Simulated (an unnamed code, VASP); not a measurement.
# Cu (110) in two plane-wave programs, part 2 of 2

Wanted: the spread between two codes on one cell, functional and k mesh. The cell is taken from a series of runs on this material, whose earlier steps may have relaxed, scaled, displaced or heated it; both programs get it as it stands.

VASP 6.6.1 and the unnamed code.

So far: Starting point; VASP: single point, PBE, pair 1; the unnamed code: single point, PBE, pair 1; Comparison.

### 5. VASP: single point, PBE, pair 2

Level of this step: PBE; plane waves and PAW (Cu) (VASP).

With cell and atoms fixed, the geometry can't cause a difference; cores, projectors, grids and the points listed under the comparison can. This pair takes another cell of the material, with 7 atoms against 8 for the pair before.

File INCAR:

```
SYSTEM = Cu
PREC = Accurate
ENCUT = 520
EDIFF = 1E-06
NELM = 120
ISMEAR = -1
SIGMA = 0.1
LREAL = .FALSE.
ALGO = Normal
GGA = PE
NBANDS = 47
LASPH = .TRUE.
LORBIT = 11
LWAVE = .FALSE.
LCHARG = .FALSE.
ISIF = 2
LDIPOL = .TRUE.
IDIPOL = 3
DIPOL = 0.5 0.5 0.5
LVHAR = .TRUE.
GGA_COMPAT = .FALSE.
NELMDL = -8
KPAR = 2
```

File POSCAR:

```
Cu
1.0
    3.6100000000      0.0000000000      0.0000000000
    0.0000000000      2.5526554801      0.0000000000
    0.0000000000      0.0000000000     33.6579664403
Cu
7
Direct
    0.0000000000      0.0000000000      0.3862384266
    0.5000000000      0.5000000000      0.4241589511
    0.0000000000      0.0000000000      0.4620794755
    0.5000000000      0.5000000000      0.5000000000
    0.0000000000      0.0000000000      0.5379205245
    0.5000000000      0.5000000000      0.5758410489
    0.0000000000      0.0000000000      0.6137615734
```

File KPOINTS:

```
Automatic mesh
0
Gamma
11 16 1
0 0 0
```

Potentials, in the order of the species: Cu (PBE family, release 64).

Launch:

```
mpirun -np 2 vasp_std
```

Numbers of over 12 decimals in the logs are rounded to 6 here.

Output:

```text
[banner, memory and clock lines left out]
running    2 mpi-ranks, on    1 nodes
[...]
LDA part: xc-table for (Slater+PW92), standard interpolation
 POSCAR, INCAR and KPOINTS ok, starting setup
[...]
entering main loop
       N       E                     dE             d eps       ncg     rms          rms(c)
DAV:   1     0.659147015327E+03    0.65915E+03   -0.31945E+04  5076   0.180E+03
DAV:   2     0.282410461017E+02   -0.63091E+03   -0.60940E+03  5097   0.394E+02
DAV:   3    -0.277073514151E+02   -0.55948E+02   -0.53241E+02  5601   0.174E+02
DAV:   4    -0.298846853897E+02   -0.21773E+01   -0.21576E+01  5737   0.437E+01
[...]
DAV:  28    -0.243383720571E+02   -0.12398E-05   -0.97141E-08  3597   0.566E-03    0.318E-04
DAV:  29    -0.243383735901E+02   -0.15329E-05   -0.58934E-08  3340   0.345E-03    0.302E-04
DAV:  30    -0.243383740998E+02   -0.50970E-06   -0.19519E-08  3345   0.217E-03
   1 F= -.24338374E+02 E0= -.24301342E+02  d E =-.740640E-01
```

From OUTCAR (step 5):

```text
  Total       -1.2518534     -0.5888769     -0.3203985      0.0000000      0.0000000      0.0000000
  in kB       -6.4666118     -3.0419202     -1.6550603      0.0000000      0.0000000      0.0000000
  external PRESSURE =      -3.7211974 kB  Pullay stress =       0.0000000 kB

 POSITION                                       TOTAL-FORCE (eV/Angst)
 -----------------------------------------------------------------------------------
      0.00000      0.00000     13.00000         0.000000      0.000000      0.302622
      1.80500      1.27633     14.27633         0.000000      0.000000     -0.384078
      0.00000      0.00000     15.55266         0.000000     -0.000000     -0.039844
      1.80500      1.27633     16.82898         0.000000      0.000000     -0.000000
      0.00000      0.00000     18.10531         0.000000      0.000000      0.039844
      1.80500      1.27633     19.38164         0.000000      0.000000      0.384078
      0.00000      0.00000     20.65797         0.000000      0.000000     -0.302622
 -----------------------------------------------------------------------------------
    total drift:                                0.000000     -0.000000      0.000000

  FREE ENERGIE OF THE ION-ELECTRON SYSTEM (eV)
  ---------------------------------------------------
  free  energy   TOTEN  =       -24.3383740998 eV

  energy  without entropy=      -24.2643101206  energy(sigma->0) =      -24.30134211

[... 3 further parts left out ...]
[key lines of the parts left out:]
E-fermi :  -1.1084
```

### 6. The unnamed code: single point, PBE, pair 2

The same cell, functional, mesh and smearing now go to the unnamed code, which takes its cutoff from its data sets.

The cell is taken from a series of runs on this material, whose earlier steps may have relaxed, scaled, displaced or heated it; both programs get it as it stands.

File input.yaml:

```yaml
crystal:
  lattice:
    - [3.61, 0.0, 0.0]
    - [0.0, 2.5526554801, 0.0]
    - [0.0, 0.0, 33.6579664403]
  atoms:
    - { symbol: Cu, position: [0.0, 0.0, 0.3862384266] }
    - { symbol: Cu, position: [0.5, 0.5, 0.4241589511] }
    - { symbol: Cu, position: [0.0, 0.0, 0.4620794755] }
    - { symbol: Cu, position: [0.5, 0.5, 0.5] }
    - { symbol: Cu, position: [0.0, 0.0, 0.5379205245] }
    - { symbol: Cu, position: [0.5, 0.5, 0.5758410489] }
    - { symbol: Cu, position: [0.0, 0.0, 0.6137615734] }
kpoints:
  mp_grid: { grid: [11, 16, 1] }
hamiltonian:
  xc: pbe
scf:
  occupations: { method: fermi_dirac, width: 0.1 }
  convergence: { dr2_threshold: 1.0e-09 }
efield:
  axis: 3
  dipole_correction: true
  ramp_position: 0.97
  ramp_width: 0.06
output:
  write_potential: true
  write_density: true
  volumetric_format: npy
```

Launch:

```
dft run input.yaml --threads 2 --pin off --max-ram 3072MiB --backend cpu --events-out ev --progress --plain --runs-dir out
```

Output:

```text
[...]
Crystal: 7 atoms, lattice volume = 310.161 Å³
Basis set: ecut = 420 eV, 6081 PW (Γ)
Bands: 80, of which v1, the nominal top of the filled ones, is band 67 counted from 1 (66 counted from 0)
Symmetry: 4 space group operations
k-points: 54 of 176
[...]
k-point 0: bands = [... 63 lower, -0.2016, -0.0773, -0.0454, 0.2540, 1.6415, 3.5694, 3.6274, 5.2258, ... 9 higher]
  k-point 1: bands = [... 63 lower, -0.2339, -0.1142, -0.0632, 0.2968, 1.7244, 3.7200, 3.7738, 5.3141, ... 9 higher]
  k-point 2: bands = [... 63 lower, -0.2315, -0.1812, -0.0584, 0.4165, 1.9664, 3.9901, 4.3300, 5.5766, ... 9 higher]
  k-point 53: bands = [... 63 lower, 1.1909, 1.3127, 2.8388, 3.0768, 4.7798, 5.1647, 5.3296, 5.3624, ... 9 higher]
[key lines of the parts left out:]
SCF converged after 12 iterations
Free energy (F): -46374.415135 eV
Fermi energy:    1.323822 eV
Dipole field:    D = -0.000000 V/Å  (p = -0.000000 e·Å, saw-weighted, corrected)
Work function:   Φ+ = 4.3170 eV   Φ− = 4.3170 eV
```

The job ended after 3.7 min (2 threads of Arm Neoverse N1, shared host).

### 7. Differences

What differs besides the data sets and the points named for the pairs above, as far as they apply: the data sets hold 133 valence electrons in the unnamed code (on its default PAW (the set named soft_2) files) and 77 in VASP. Total energies have different zeros and are not compared.

Compared:

```
                                   quantity  unnamed  VASP  difference
 work function, lower of the two faces (eV)    4.32  4.30       +0.02
work function, higher of the two faces (eV)    4.32  4.30       +0.02
```

Where the cell holds vacuum, a pressure given here is an average over it and none of the material.

### 8. VASP: single point, PBE, pair 3

A single point takes one fixed geometry, so differences don't come from the geometry; what else differs is listed under the comparison. This pair takes another cell of the material, with 10 atoms against 7 for the pair before.

Changes to INCAR since step 5:

```diff
@@ -10,3 +10,3 @@
 GGA = PE
-NBANDS = 47
+NBANDS = 68
 LASPH = .TRUE.
```

File POSCAR:

```
Cu
1.0
    3.6100000000      0.0000000000      0.0000000000
    0.0000000000      2.5526554801      0.0000000000
    0.0000000000      0.0000000000     29.4869496604
Cu
10
Direct
    0.5000000000      0.5000000000      0.3052197702
    1.0000000000      0.0000000000      0.3485042657
    0.5000000000      0.5000000000      0.3917887612
    1.0000000000      0.0000000000      0.4350732567
    0.5000000000      0.5000000000      0.4783577522
    1.0000000000      0.0000000000      0.5216422478
    0.5000000000      0.5000000000      0.5649267433
    1.0000000000      0.0000000000      0.6082112388
    0.5000000000      0.5000000000      0.6514957343
    1.0000000000      0.0000000000      0.6947802298
```

KPOINTS is that of step 5.

Launch:

```
mpirun -np 2 vasp_std
```

Output:

```text
[banner, memory and clock lines left out]
running    2 mpi-ranks, on    1 nodes
[...]
LDA part: xc-table for (Slater+PW92), standard interpolation
 POSCAR, INCAR and KPOINTS ok, starting setup
[...]
entering main loop
       N       E                     dE             d eps       ncg     rms          rms(c)
DAV:   1     0.102972305791E+04    0.10297E+04   -0.47938E+04  7344   0.220E+03
DAV:   2     0.956702633772E+02   -0.93405E+03   -0.90250E+03  7344   0.450E+02
DAV:   3    -0.375809393133E+02   -0.13325E+03   -0.12312E+03  7496   0.218E+02
DAV:   4    -0.437148044823E+02   -0.61339E+01   -0.60508E+01  8280   0.650E+01
[...]
DAV:  28    -0.355189021687E+02   -0.25790E-05   -0.17731E-07  4824   0.369E-03    0.423E-04
DAV:  29    -0.355189032692E+02   -0.11005E-05   -0.49517E-08  4700   0.368E-03    0.280E-04
DAV:  30    -0.355189041978E+02   -0.92866E-06   -0.24676E-08  4508   0.246E-03
   1 F= -.35518904E+02 E0= -.35464630E+02  d E =-.108548E+00
```

Hardware: 2 MPI ranks of Intel Xeon Platinum 8488C (Sapphire Rapids), shared host.

From OUTCAR (step 8):

```text
  Total       -0.8117972     -0.0796298      0.6264159      0.0000000      0.0000000      0.0000000
  in kB       -4.7866191     -0.4695230      3.6935512      0.0000000      0.0000000      0.0000000
  external PRESSURE =      -0.5208636 kB  Pullay stress =       0.0000000 kB

 POSITION                                       TOTAL-FORCE (eV/Angst)
 -----------------------------------------------------------------------------------
      1.80500      1.27633      9.00000         0.000000      0.000000      0.282842
      0.00000      0.00000     10.27633         0.000000      0.000000     -0.422665
      1.80500      1.27633     11.55266         0.000000      0.000000     -0.023790
      0.00000      0.00000     12.82898         0.000000      0.000000     -0.016940
      1.80500      1.27633     14.10531         0.000000      0.000000      0.035140
      0.00000      0.00000     15.38164         0.000000      0.000000     -0.035140
      1.80500      1.27633     16.65797         0.000000      0.000000      0.016940
      0.00000      0.00000     17.93429         0.000000      0.000000      0.023790
      1.80500      1.27633     19.21062         0.000000      0.000000      0.422665
      0.00000      0.00000     20.48695         0.000000      0.000000     -0.282842
 -----------------------------------------------------------------------------------
    total drift:                                0.000000      0.000000     -0.000000

  FREE ENERGIE OF THE ION-ELECTRON SYSTEM (eV)
  ---------------------------------------------------
  free  energy   TOTEN  =       -35.5189041978 eV

  energy  without entropy=      -35.4103565705  energy(sigma->0) =      -35.46463038

[... 3 further parts left out ...]
[key lines of the parts left out:]
E-fermi :   0.8367
```

### 9. The unnamed code: single point, PBE, pair 3

The same cell, functional, mesh and smearing now go to the unnamed code, which takes its cutoff from its data sets.

The cell is taken from a series of runs on this material, whose earlier steps may have relaxed, scaled, displaced or heated it; both programs get it as it stands.

input.yaml, the sections that differ from step 6:

```yaml
crystal:
  lattice:
    - [3.61, 0.0, 0.0]
    - [0.0, 2.5526554801, 0.0]
    - [0.0, 0.0, 29.4869496604]
  atoms:
    - { symbol: Cu, position: [0.5, 0.5, 0.3052197702] }
    - { symbol: Cu, position: [0.0, 0.0, 0.3485042657] }
    - { symbol: Cu, position: [0.5, 0.5, 0.3917887612] }
    - { symbol: Cu, position: [0.0, 0.0, 0.4350732567] }
    - { symbol: Cu, position: [0.5, 0.5, 0.4783577522] }
    - { symbol: Cu, position: [0.0, 0.0, 0.5216422478] }
    - { symbol: Cu, position: [0.5, 0.5, 0.5649267433] }
    - { symbol: Cu, position: [0.0, 0.0, 0.6082112388] }
    - { symbol: Cu, position: [0.5, 0.5, 0.6514957343] }
    - { symbol: Cu, position: [0.0, 0.0, 0.6947802298] }
# kpoints, hamiltonian, scf, efield, output: as in step 6
```

Launch:

```
dft run input.yaml --threads 2 --pin off --max-ram 3072MiB --backend cpu --events-out ev --progress --plain --runs-dir out
```

Output:

```text
[...]
Crystal: 10 atoms, lattice volume = 271.725 Å³
Basis set: ecut = 420 eV, 5359 PW (Γ)
Bands: 114, of which v1, the nominal top of the filled ones, is band 95 counted from 1 (94 counted from 0)
Symmetry: 4 space group operations
k-points: 54 of 176
[...]
k-point 0: bands = [... 91 lower, 3.2951, 3.4390, 3.4458, 3.5717, 4.3926, 5.7148, 6.7310, 7.3202, ... 15 higher]
  k-point 1: bands = [... 91 lower, 3.3174, 3.3829, 3.4371, 3.6000, 4.4486, 5.7968, 6.9525, 7.4104, ... 15 higher]
  k-point 2: bands = [... 91 lower, 3.2793, 3.3971, 3.4160, 3.6709, 4.6155, 6.0364, 7.5430, 7.6726, ... 15 higher]
  k-point 53: bands = [... 91 lower, 4.4334, 5.5570, 5.5570, 6.9162, 6.9163, 8.3986, 8.3986, 8.7412, ... 15 higher]
[key lines of the parts left out:]
SCF converged after 12 iterations
Free energy (F): -66249.935968 eV
Fermi energy:    4.817710 eV
Dipole field:    D = 0.000003 V/Å  (p = 0.000005 e·Å, saw-weighted, corrected)
Work function:   Φ+ = 4.4142 eV   Φ− = 4.4143 eV
```

It took 5.8 min on 2 threads of Arm Neoverse N1, shared host.

### 10. Differences

What differs besides the data sets and the points named for the pairs above, as far as they apply: the data sets hold 190 valence electrons in the unnamed code (on its default PAW (the set named soft_2) files) and 110 in VASP. Total energies have different zeros and are not compared.

Compared:

```
                                   quantity  unnamed  VASP  difference
 work function, lower of the two faces (eV)    4.41  4.40       +0.02
work function, higher of the two faces (eV)    4.41  4.40       +0.02
```

Where the cell holds vacuum, a pressure given here is an average over it and none of the material.

### 11. Outcome

```yaml
difference_in_work_function_higher_of_the_two_faces_single_point_pbe_pair_1: 0.018 eV
difference_in_work_function_higher_of_the_two_faces_single_point_pbe_pair_2: 0.020 eV
difference_in_work_function_higher_of_the_two_faces_single_point_pbe_pair_3: 0.018 eV
```

What this shows: The difference in work function, higher of the two faces is 0.018 eV (single point, PBE, pair 1). The data sets hold unlike numbers of valence electrons (152 in the unnamed code and 88 in VASP, 133 in the unnamed code and 77 in VASP and 190 in the unnamed code and 110 in VASP), so part of the differences may come from the potentials. How closely two codes agree says nothing of how well the functional describes the real material.

[Lines on the potential files, build, host, timing and source positions are cut from VASP's logs without a mark.]

[Logs are printed without paths, hosts, clocks, repeated set-up lines and the standing remarks that a program may print on its own settings, such as how far it seeks lower states.]

[Hosts, paths, dates, database ids (printed as entryN), source tags and the programs' standing remarks are cut or masked in the printed files.]

[VASP runs that did not converge can be left out without a line of their own.]
